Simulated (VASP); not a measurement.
Data:

```yaml
crystal:
  lattice:
    - [3.85023, 0.00000, 0.00000]
    - [0.00000, 3.85023, 0.00000]
    - [0.00000, 0.00000, 3.85023]
  atoms:
    - { symbol: Fe, position: [0.50000, 0.00000, 0.50000] }
    - { symbol: Fe, position: [0.00000, 0.50000, 0.50000] }
    - { symbol: Fe, position: [0.50000, 0.50000, 0.00000] }
    - { symbol: Pd, position: [0.00000, 0.00000, 0.00000] }
    - { symbol: N, position: [0.50000, 0.50000, 0.50000] }
```

Computed with PBEsol GGA, VASP's PBE PAW potentials (set 64) (plane waves; VASP). Run with 400 eV cut-off, 6×6×6 Γ-centred mesh, Fermi-Dirac smearing of 0.050 eV, potentials Fe Pd N.

The run has a spin-polarised start. Other spin orders were not tried in this run.

Problem. Give the spin-up energies of bands 14 to 27 at the high-symmetry points, in eV from the Fermi level.

Solution. 
```tsv
band	Γ	X	M	R
14	-2.17	-2.37	-2.84	-1.39
15	-2.17	-2.15	-2.36	-1.39
16	-1.25	-2.15	-2.19	-1.39
17	-1.25	-2.14	-2.09	-1.32
18	-1.25	-2.03	-1.98	-1.32
19	-1.20	-1.77	-1.98	-1.32
20	-1.17	-1.37	-1.89	-0.98
21	-1.17	-1.25	-0.94	-0.98
22	-0.71	-0.98	-0.49	-0.42
23	-0.71	-0.98	-0.49	-0.42
24	-0.71	-0.71	-0.22	-0.42
25	1.59	1.87	0.75	1.55
26	4.99	3.12	4.54	1.55
27	4.99	6.39	4.54	1.55
```

Problem. Give the spin-down energies of bands 14 to 27 at the high-symmetry points, in eV from the Fermi level.

Solution. 
```json
[
 {"band": "14", "Γ": "0.09", "X": "-1.46", "M": "-0.53", "R": "-0.28"},
 {"band": "15", "Γ": "0.09", "X": "-0.17", "M": "-0.53", "R": "-0.28"},
 {"band": "16", "Γ": "0.59", "X": "0.19", "M": "-0.06", "R": "-0.28"},
 {"band": "17", "Γ": "0.59", "X": "0.43", "M": "-0.06", "R": "0.57"},
 {"band": "18", "Γ": "1.37", "X": "0.43", "M": "0.31", "R": "0.57"},
 {"band": "19", "Γ": "1.37", "X": "0.59", "M": "0.54", "R": "0.57"},
 {"band": "20", "Γ": "1.37", "X": "0.78", "M": "0.80", "R": "1.29"},
 {"band": "21", "Γ": "1.54", "X": "1.22", "M": "1.08", "R": "1.29"},
 {"band": "22", "Γ": "1.55", "X": "1.22", "M": "1.74", "R": "1.43"},
 {"band": "23", "Γ": "1.55", "X": "1.35", "M": "1.96", "R": "1.43"},
 {"band": "24", "Γ": "1.55", "X": "1.55", "M": "1.96", "R": "1.43"},
 {"band": "25", "Γ": "3.60", "X": "3.50", "M": "2.37", "R": "3.43"},
 {"band": "26", "Γ": "5.12", "X": "4.53", "M": "5.70", "R": "3.43"},
 {"band": "27", "Γ": "5.12", "X": "7.27", "M": "5.70", "R": "3.43"}
]
```

It has no gap at this level: it comes out as a metal or semimetal.

The structure comes from a computed database's Fe3PdN entry (Pm-3m); how it stands against other phases isn't given here. The cell was not relaxed at this level.
